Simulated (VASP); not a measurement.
Elastic constants (GPa) of a crystal from VASP with PBEsol GGA, VASP's PBE PAW potentials (set 64):

|  | xx | yy | zz | yz | xz | xy |
|---|---|---|---|---|---|---|
| xx | 189.4 | 1.2 | 55.9 | 0.0 | 0.0 | 0.0 |
| yy | 1.2 | 57.0 | -4.3 | 0.0 | 0.0 | 0.0 |
| zz | 55.9 | -4.3 | 51.8 | 0.0 | 0.0 | 0.0 |
| yz | 0.0 | 0.0 | 0.0 | 10.8 | 0.0 | 0.0 |
| xz | 0.0 | 0.0 | 0.0 | 0.0 | 80.4 | 0.0 |
| xy | 0.0 | 0.0 | 0.0 | 0.0 | 0.0 | 18.0 |

Without a dispersion term in the relaxation, distances and binding between the weakly bound layers, chains or molecules are unreliable, and so is what depends on them.

Task: Work out the Voigt, Reuss and Hill moduli, Young's modulus and Poisson's ratio.

Result: All eigenvalues are positive (smallest 10.8 GPa), so the crystal is elastically stable. K_V = (C11+C22+C33+2(C12+C13+C23))/9 = (298.2 + 2×52.8)/9 = 44.9 GPa; G_V = (298.2 − 52.8 + 3×109.2)/15 = 38.2 GPa. From the compliances, K_R = 24.8 GPa and G_R = 20.7 GPa. Hill: K = 34.8 GPa, G = 29.4 GPa, E = 9KG/(3K+G) = 68.9 GPa, ν = (3K−2G)/(2(3K+G)) = 0.170. K/G = 1.18, below Pugh's 1.75; universal anisotropy A^U = 5.05.

Task: With a density of 2.89 g/cm³, what are the mean sound speeds?

Result: v_l = √((K+4G/3)/ρ) = 5.07 km/s and v_t = √(G/ρ) = 3.19 km/s. The crystal is P (black), orthorhombic.

The compound is P in the black structure. It was relaxed first, which changed the volume by -6 %.
